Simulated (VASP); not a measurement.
VASP runs on FeAl (CsCl type) share one base input (PBE GGA, plane waves, VASP's PBE PAW potentials (set 64)) and change the settings named in each case.

**KPOINTS**
```
Automatic mesh
0
Gamma
11 11 11
0 0 0
```

### INCAR
```
ALGO = Normal
EDIFF = 1E-6
ENCUT = 400
GGA = PE
ISIF = 2
ISMEAR = 1
LASPH = .TRUE.
LCHARG = .FALSE.
LMAXMIX = 4
LREAL = .FALSE.
LWAVE = .FALSE.
NELM = 100
PREC = Accurate
SIGMA = 0.1
SYSTEM = FeAl
```

**POSCAR**
```
FeAl
1
    2.9100000000     0.0000000000     0.0000000000
    0.0000000000     2.9100000000     0.0000000000
    0.0000000000     0.0000000000     2.9100000000
Al Fe
1 1
Direct
  0.5000000000   0.5000000000   0.5000000000
  0.0000000000   0.0000000000   0.0000000000
```

POTCAR, in this order: Al Fe (PBE.64 set). Program: vasp_std.

```
change                           E(σ→0) (eV/atom)  pressure (GPa)  −TS (eV)  irreducible k-points
-------------------------------  ----------------  --------------  --------  --------------------
base run                                  -6.2927           -7.29    0.0001                    56
KPOINTS 4×4×4 Γ-centred mesh              -6.3438           -8.26   -0.0066                    10
KPOINTS 7×7×7 Γ-centred mesh              -6.3003           -7.37    0.0017                    20
KPOINTS 8×8×8 Γ-centred mesh                    ?               ?         ?                    35
KPOINTS 10×10×10 Γ-centred mesh           -6.2960           -7.29   -0.0003                    56
KPOINTS 12×12×12 Γ-centred mesh           -6.2973           -7.35   -0.0003                    84
KPOINTS 15×15×15 Γ-centred mesh           -6.2957           -7.33   -0.0003                   120
KPOINTS 16×16×16 Γ-centred mesh           -6.2944           -7.28    0.0001                   165
```

Q: Some entries are withheld; supply them.

A: 
- KPOINTS 8×8×8 Γ-centred mesh, E(σ→0) (eV/atom): -6.2848
- KPOINTS 8×8×8 Γ-centred mesh, pressure (GPa): -7.10
- KPOINTS 8×8×8 Γ-centred mesh, −TS (eV): -0.0007

Left out are runs that ran out of time, are held back, or changed the cell or the kind of run, fixed moments of cells without a moment, rows past the twelfth, gaps on odd meshes, pressures of charged cells and columns that move by less than the noise.

The compound is FeAl in the CsCl type structure. The cell was not relaxed at this level. The run is not spin-polarised, so no magnetic state was tried. The electron count is odd and the run is not spin-polarised, which forces a metal.
